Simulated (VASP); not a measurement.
# ScCd (Fm-3m) in VASP: a series of runs

Runs on ScCd. Level: PBE. Tasks: single point, relaxation of the atoms.

Everything below comes from runs of VASP 6.6.1. Logs are shortened: lines on timing, memory, paths and dates and some standing lists are left out, and cuts for length are marked.

### Step 1. The cell of the first run

It takes space group Fm-3m (No. 225, cubic). Conventional cell: a = 5.268 Å, b = 5.268 Å, c = 5.268 Å, α = 90.00°, β = 90.00°, γ = 90.00°. Within 3.5 Å of Cd (site symmetry m-3m) lie 6 Sc at 2.63 Å. Sc (site symmetry m-3m) has 6 Cd at 2.63 Å within 3.5 Å.

### Step 2. Single point, PBE

INCAR

```
SYSTEM = ScCd
PREC     = Accurate       ! precision mode
ENCUT    = 500            ! plane-wave cutoff, eV
EDIFF    = 1E-6           ! SCF threshold, eV
ISMEAR   = -1             ! smearing method
SIGMA    = 0.1            ! smearing width, eV
LREAL    = .False.        ! projectors in reciprocal space
LASPH    = .True.         ! aspherical terms in the spheres
NELM     = 120            ! most SCF steps
ALGO     = Normal         ! electronic algorithm
ISIF     = 2              ! what is computed and relaxed
LWAVE    = .False.        ! write WAVECAR
LCHARG   = .False.        ! write CHGCAR
GGA      = PE             ! functional
NBANDS   = 18             ! bands
GGA_COMPAT= .False.
```

KPOINTS

```
regular mesh
0
Gamma
  11 11 11
  0 0 0
```

POSCAR

```
ScCd
1.0
    0.0000000000      2.6338360000      2.6338360000
    2.6338360000      0.0000000000      2.6338360000
    2.6338360000      2.6338360000      0.0000000000
Cd Sc
1 1
Direct
    0.0000000000      0.0000000000      0.0000000000
    0.5000000000      0.5000000000      0.5000000000
```

Potentials or basis: VASP PAW PBE potentials, release 64 (Cd, Sc_sv).

Launch:

```bash
$ cat potpaw_PBE.64/Cd/POTCAR potpaw_PBE.64/Sc_sv/POTCAR > POTCAR
$ mpirun -np 1 vasp_std > vasp.out
```

OUTCAR:

```text
SYSTEM = ScCd
   PREC = Accurate
   ENCUT = 500
   EDIFF = 1E-6
   ISMEAR = -1
   LREAL = .False.
   LASPH = .True.
   NELM = 120
   ISIF = 2
   GGA = PE

 ion  position               nearest neighbor table
   1  0.000  0.000  0.000-   2 2.63   2 2.63   2 2.63   2 2.63   2 2.63   2 2.63
   2  0.500  0.500  0.500-   1 2.63   1 2.63   1 2.63   1 2.63   1 2.63   1 2.63

  LATTYP: Found a face centered cubic cell.
 ALAT       =     5.2676720000

  Lattice vectors:

 A1 = (   0.0000000000,   2.6338360000,   2.6338360000)
 A2 = (   2.6338360000,   0.0000000000,   2.6338360000)
 A3 = (   2.6338360000,   2.6338360000,   0.0000000000)

Analysis of symmetry for initial positions (statically):
=====================================================================
 Subroutine PRICEL returns:
 Original cell was already a primitive cell.

 Routine SETGRP: Setting up the symmetry group for a
 face centered cubic supercell.

 Subroutine GETGRP returns: Found 48 space group operations
 (whereof 48 operations were pure point group operations)
 out of a pool of 48 trial point group operations.

The static configuration has the point symmetry O_h .

Analysis of symmetry for dynamics (positions and initial velocities):
=====================================================================
 Subroutine PRICEL returns:
 Original cell was already a primitive cell.

 Routine SETGRP: Setting up the symmetry group for a
 face centered cubic supercell.

 Subroutine GETGRP returns: Found 48 space group operations
 (whereof 48 operations were pure point group operations)
 out of a pool of 48 trial point group operations.

The dynamic configuration has the point symmetry O_h .

 Subroutine INISYM returns: Found 48 space group operations
 (whereof 48 operations are pure point group operations),
 and found     1 'primitive' translations

----------------------------------------------------------------------------------------

                                     Primitive cell

  volume of cell :      36.5423

  direct lattice vectors                    reciprocal lattice vectors
     0.000000000  2.633836000  2.633836000    -0.189837180  0.189837180  0.189837180
     2.633836000  0.000000000  2.633836000     0.189837180 -0.189837180  0.189837180
     2.633836000  2.633836000  0.000000000     0.189837180  0.189837180 -0.189837180

  length of vectors
     3.724806592  3.724806592  3.724806592     0.328807642  0.328807642  0.328807642

  position of ions in fractional coordinates (direct lattice)
     0.000000000  0.000000000  0.000000000
     0.500000000  0.500000000  0.500000000

  ion indices of the primitive-cell ions
   primitive index   ion index
                 1           1
                 2           2

----------------------------------------------------------------------------------------

 KPOINTS: regular mesh

Automatic generation of k-mesh.
 Grid dimensions read from file:
 generate k-points for:   11   11   11

 Generating k-lattice:

  Cartesian coordinates                     Fractional coordinates (reciprocal lattice)
    -0.017257925  0.017257925  0.017257925     0.090909091  0.000000000  0.000000000
     0.017257925 -0.017257925  0.017257925     0.000000000  0.090909091  0.000000000
     0.017257925  0.017257925 -0.017257925     0.000000000  0.000000000  0.090909091

  Length of vectors
     0.029891604  0.029891604  0.029891604

  Shift w.r.t. Gamma in fractional coordinates (k-lattice)
     0.000000000  0.000000000  0.000000000

 Subroutine IBZKPT returns following result:
 ===========================================

 Found     56 irreducible k-points:

 Following reciprocal coordinates:
            Coordinates               Weight
  0.000000  0.000000  0.000000      1.000000
  0.090909  0.000000  0.000000      8.000000
  0.181818  0.000000  0.000000      8.000000
  0.272727  0.000000  0.000000      8.000000
  0.363636  0.000000  0.000000      8.000000
  0.454545  0.000000  0.000000      8.000000
[... 16 lines left out ...]
 -0.272727  0.181818  0.000000     24.000000
 -0.181818  0.181818  0.000000     12.000000
 [... further k-points ...]
   k-points           NKPTS =     56   k-points in BZ     NKDIM =     56   number of bands    NBANDS=     18
   number of dos      NEDOS =    301   number of ions     NIONS =      2
   total plane-waves  NPLWV =  21952
   dimension x,y,z NGX =    28 NGY =   28 NGZ =   28
   dimension x,y,z NGXF=    56 NGYF=   56 NGZF=   56
   ions per type =               1   1
   NGX,Y,Z   is equivalent  to a cutoff of  12.50, 12.50, 12.50 a.u.
   NGXF,Y,Z  is equivalent  to a cutoff of  24.99, 24.99, 24.99 a.u.
 SYSTEM =  ScCd
   PREC   = accura    normal or accurate (medium, high low for compatibility)
   ISTART =      0    job   : 0-new  1-cont  2-samecut
   ICHARG =      2    charge: 1-file 2-atom 10-const
   ISPIN  =      1    spin polarized calculation?
   LNONCOLLINEAR =      F non collinear calculations
   LSORBIT =      F    spin-orbit coupling
   LASPH  =      T    aspherical Exc in radial PAW
   ENCUT  =  500.0 eV  36.75 Ry    6.06 a.u.   6.79  6.79  6.79*2*pi/ulx,y,z
   NELM   =    120;   NELMIN=  2; NELMDL= -5     # of ELM steps
   EDIFF  = 0.1E-05   stopping-criterion for ELM
   LREAL  =      F    real-space projection
   EDIFFG = 0.1E-04   stopping-criterion for IOM
   NSW    =      0    number of steps for IOM
   IBRION =     -1    ionic relax: 0-MD 1-quasi-New 2-CG
   NFREE  =      0    steps in history (QN), initial steepest desc. (CG)
   ISIF   =      2    stress and relaxation
   ISYM   =      2    0-nonsym 1-usesym 2-fastsym
   POTIM  = 0.5000    time-step for ionic-motion
   TEBEG  =    0.0;   TEEND  =   0.0 temperature during run
   PSTRESS=    0.0 pullay stress
   NELECT =      23.0000    total number of electrons
   NUPDOWN=      -1.0000    fix difference up-down
   EMIN   =  10.00;   EMAX   =-10.00  energy-range for DOS
   EFERMI =   0.00;   METHOD = LEGACY
   ISMEAR =    -1;   SIGMA  =   0.10  broadening in eV -4-tet -1-fermi 0-gaus
   EFERMI_NEDOS =   21; number of points for ismear=-14 and -15
   IALGO  =     38    algorithm
   IMIX   =      4    mixing-type and parameters
     AMIX     =   0.40;   BMIX     =  1.00
     AMIX_MAG =   1.60;   BMIX_MAG =  1.00
  volume/ion in A,a.u.               =      18.27       123.30
  Fermi-wavevector in a.u.,A,eV,Ry     =   1.402982  2.651251 26.781137  1.968358
  Thomas-Fermi vector in A             =   2.525689
   LORBIT       =      0    0 simple, 1 ext, 2 COOP (PROOUT), +10 PAW based schemes
   GGA     = PE    functional components
   LHFCALC =     F    Hartree Fock is set to
   AEXX    =    0.0000 exact exchange contribution
   IVDW    =     0    specifies the selected vdW correction
   LEPSILON=     F    determine dielectric tensor
   LRPA    =     F    only Hartree local field effects (RPA)
 non-spin polarized calculation
  energy-cutoff  :      500.00
  volume of cell :       36.54
 maximum number of plane-waves:       950
   NGX = 13   NGY = 13   NGZ = 13

 number of electron      22.9999993 magnetization

 Free energy of the ion-electron system (eV)
  ---------------------------------------------------
  ext. energy  EPLUGINS =         0.00000000
  ---------------------------------------------------
  free energy    TOTEN  =        -5.63843404 eV

  energy without entropy =       -5.57596256  energy(sigma->0) =       -5.60719830

 E-fermi :   4.8798     XC(G=0): -11.5085

 val. band max:        4.8670002648   @ k =  -0.1818   0.1818   0.0000
 cond. band min:       4.8957240159   @ k =   0.4545   0.0000   0.0000
 fundamental gap:      0.0287237511
 Fermi energy:         4.8797930885

 k-point     1 :       0.0000    0.0000    0.0000
  band No.  band energies     occupation
      1     -44.4876      2.00000
      2     -23.1469      2.00000
      3     -23.1469      2.00000
      4     -23.1469      2.00000
      5      -4.9359      2.00000
      6      -4.9359      2.00000
[... 10 lines left out ...]
     17      12.9691      0.00000
     18      12.9691      0.00000

 k-point     2 :       0.0909    0.0000    0.0000
  band No.  band energies     occupation
      1     -44.4864      2.00000
      2     -23.1587      2.00000
      3     -23.1501      2.00000
      4     -23.1501      2.00000
      5      -4.9085      2.00000
      6      -4.9085      2.00000
[... 10 lines left out ...]
     17      13.2775      0.00000
     18      13.4851      0.00000

 k-point     3 :       0.1818    0.0000    0.0000
  band No.  band energies     occupation
      1     -44.4833      2.00000
      2     -23.1904      2.00000
      3     -23.1586      2.00000
      4     -23.1586      2.00000
      5      -4.8371      2.00000
      6      -4.8371      2.00000
[... 10 lines left out ...]
     17      13.9750      0.00000
     18      13.9789      0.00000

 k-point     4 :       0.2727    0.0000    0.0000
  band No.  band energies     occupation
      1     -44.4793      2.00000
      2     -23.2314      2.00000
      3     -23.1698      2.00000
      4     -23.1698      2.00000
      5      -4.7497      2.00000
      6      -4.7497      2.00000
[... 375 lines left out ...]
      4     -23.1890      2.00000
      5      -4.7363      2.00000
      6      -4.6379      2.00000
[... 10 lines left out ...]
     17      11.6551      0.00000
     18      13.7012      0.00000

 k-point    23 :      -0.2727    0.1818    0.0000
  band No.  band energies     occupation
      1     -44.4751      2.00000
      2     -23.2561      2.00000
      3     -23.1925      2.00000
      4     -23.1828      2.00000
      5      -4.7777      2.00000
      6      -4.6652      2.00000
[... 10 lines left out ...]
     17      11.3221      0.00000
     18      14.6300      0.00000

 k-point    24 :      -0.1818    0.1818    0.0000
  band No.  band energies     occupation
      1     -44.4782      2.00000
      2     -23.2332      2.00000
      3     -23.1781      2.00000
      4     -23.1737      2.00000
      5      -4.8167      2.00000
      6      -4.7044      2.00000
[... 10 lines left out ...]
     17      11.2234      0.00000
     18      15.4739      0.00000

 [... further k-points ...]

------------------------ aborting loop because EDIFF is reached ----------------------------------------

  FORCE on cell =-STRESS in cart. coord.  units (eV):
  Direction    XX          YY          ZZ          XY          YZ          ZX
  --------------------------------------------------------------------------------------
  -------------------------------------------------------------------------------------
  Total        7.8532557      7.8532557      7.8532557      0.0000000      0.0000000      0.0000000
  in kB      344.3214941    344.3214941    344.3214941      0.0000000      0.0000000      0.0000000
  external PRESSURE =     344.3214941 kB  Pullay stress =       0.0000000 kB

 VOLUME and BASIS-vectors are now :
 -----------------------------------------------------------------------------
  energy-cutoff  :      500.00
  volume of cell :       36.54
      direct lattice vectors                 reciprocal lattice vectors
     0.000000000  2.633836000  2.633836000    -0.189837180  0.189837180  0.189837180
     2.633836000  0.000000000  2.633836000     0.189837180 -0.189837180  0.189837180
     2.633836000  2.633836000  0.000000000     0.189837180  0.189837180 -0.189837180

 POSITION                                       TOTAL-FORCE (eV/Angst)
 -----------------------------------------------------------------------------------
      0.00000      0.00000      0.00000         0.000000     -0.000000      0.000000
      2.63384      2.63384      2.63384        -0.000000      0.000000     -0.000000
 -----------------------------------------------------------------------------------
    total drift:                                0.000000      0.000000      0.000000

  FREE ENERGIE OF THE ION-ELECTRON SYSTEM (eV)
  ---------------------------------------------------
  free  energy   TOTEN  =        -5.6384340435 eV

  energy  without entropy=       -5.5759625578  energy(sigma->0) =       -5.60719830
```

Run time: 38 s. Hardware: 1 thread of Intel Xeon (Emerald Rapids), shared host; peak memory 0.18 GiB.

Results:

```yaml
Free_energy: -5.6384 eV
Pressure: 34.4 GPa
Band_gap_on_the_k_mesh: zero (an odd number of electrons rules out a gap without spin polarisation)
```

Caveat: the cell stands under pressure.

### Step 3. Relaxation of the atoms, PBE

INCAR

```
PREC     = Accurate       # precision mode
ENCUT    = 450            # plane-wave cutoff, eV
EDIFF    = 1E-7           # SCF threshold, eV
ISMEAR   = -1             # smearing method
SIGMA    = 0.1            # smearing width, eV
LREAL    = False          # projectors in reciprocal space
LASPH    = True           # aspherical terms in the spheres
NELM     = 120            # most SCF steps
ALGO     = Normal         # electronic algorithm
ISIF     = 2              # what is computed and relaxed
LWAVE    = False          # write WAVECAR
LCHARG   = False          # write CHGCAR
GGA      = PE             # functional
IBRION   = 2              # ionic algorithm
NSW      = 60             # ionic steps
EDIFFG   = -0.03          # ionic threshold
GGA_COMPAT= False        
NELMIN   = 4
```

KPOINTS

```
Automatic mesh
0
Gamma
  11 11 11
```

POSCAR is that of step 2.

Potentials or basis: VASP PAW PBE potentials, release 64 (Cd, Sc_sv).

Launch:

```bash
$ cat potpaw_PBE.64/Cd/POTCAR potpaw_PBE.64/Sc_sv/POTCAR > POTCAR
$ mpirun -np 1 vasp_std > vasp.out
```

Wall time 31 s (1 thread of Intel Xeon (Emerald Rapids), shared host); peak memory 0.17 GiB.

Results (log left out):

- Free energy: -5.6380 eV
- Pressure after relaxing: 34.3 GPa
- Band gap on the k mesh: zero (an odd number of electrons rules out a gap without spin polarisation)

Final structure:
```yaml
crystal:
  lattice:
    - [0.00000, 2.63384, 2.63384]
    - [2.63384, 0.00000, 2.63384]
    - [2.63384, 2.63384, 0.00000]
  atoms:
    - { symbol: Cd, position: [0.00000, 0.00000, 0.00000] }
    - { symbol: Sc, position: [0.50000, 0.50000, 0.50000] }
```

Levels at points of the mesh, in eV from the Fermi level:
| k point | band 7 | band 8 | band 9 | band 10 | band 11 | band 12 | band 13 | band 14 | band 15 |
| --- | --- | --- | --- | --- | --- | --- | --- | --- | --- |
| (0.00, 0.00, 0.00) | -9.61 | -9.61 | -9.61 | -8.00 | 1.64 | 1.64 | 1.64 | 2.76 | 2.76 |

Caveat: the relaxation stopped at its first step, so nothing moved.

The gap in the log of VASP goes by the Fermi energy; the results here count the filled bands.